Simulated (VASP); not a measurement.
Calculation: PBE GGA, VASP's PBE PAW potentials (set 64) (plane waves; VASP).

VASP ran on this input.

**KPOINTS**
```
Automatic mesh
0
G
 14 14 14
```

### INCAR
```
LASPH=.True.
SIGMA=0.1
SYSTEM=Nb
LREAL=.False.
GGA=PE   # PBE
PREC=Accurate
LMAXMIX=4
EDIFF=1E-7
ISIF=2
ALGO=Normal   # blocked Davidson
ENCUT=480   # plane-wave cut-off (eV)
LWAVE=.False.
NELM=100   # most electronic steps
ISMEAR=1   # Methfessel-Paxton
LCHARG=.False.
```

POSCAR:
```
Nb
1
   -1.6692264000     1.6526994059     1.6526994059
    1.6692264000    -1.6526994059     1.6526994059
    1.6692264000     1.6526994059    -1.6526994059
Nb
1
Direct
  0.0000000000   0.0000000000   0.0000000000
```

POTCAR, in this order: Nb_sv (PBE.64 set). Program: vasp_std.

Q: What does the run give for the energy per atom (σ→0), pressure, band gap (on the k-mesh)?

A: 
```
Item                                                         Value
------------------------  ----------------------------------------
energy per atom (σ→0)                              -10.210 eV/atom
band gap (on the k-mesh)  none (metal, semimetal or under 0.01 eV)
pressure                                                 -1.13 GPa
```

OSZICAR:
```
...
DAV:   8    -0.102104486561E+02   -0.49799E-02   -0.12054E-02  5566   0.167E+00    0.624E-02
DAV:   9    -0.102104947867E+02   -0.46131E-04   -0.11392E-03  8552   0.393E-01    0.449E-02
DAV:  10    -0.102105128129E+02   -0.18026E-04   -0.26975E-05  5792   0.791E-02    0.152E-02
DAV:  11    -0.102105058708E+02    0.69421E-05   -0.59013E-06  5460   0.482E-02    0.270E-03
DAV:  12    -0.102105057372E+02    0.13356E-06   -0.24639E-07  5184   0.709E-03    0.112E-03
DAV:  13    -0.102105055657E+02    0.17160E-06   -0.38304E-08  2888   0.276E-03    0.354E-04
DAV:  14    -0.102105055563E+02    0.93110E-08   -0.10885E-08  2788   0.161E-03
   1 F= -.10210506E+02 E0= -.10210381E+02  d E =-.372222E-03
```

The compound is Nb in the bcc structure. This cell was strained or had an atom moved on purpose.
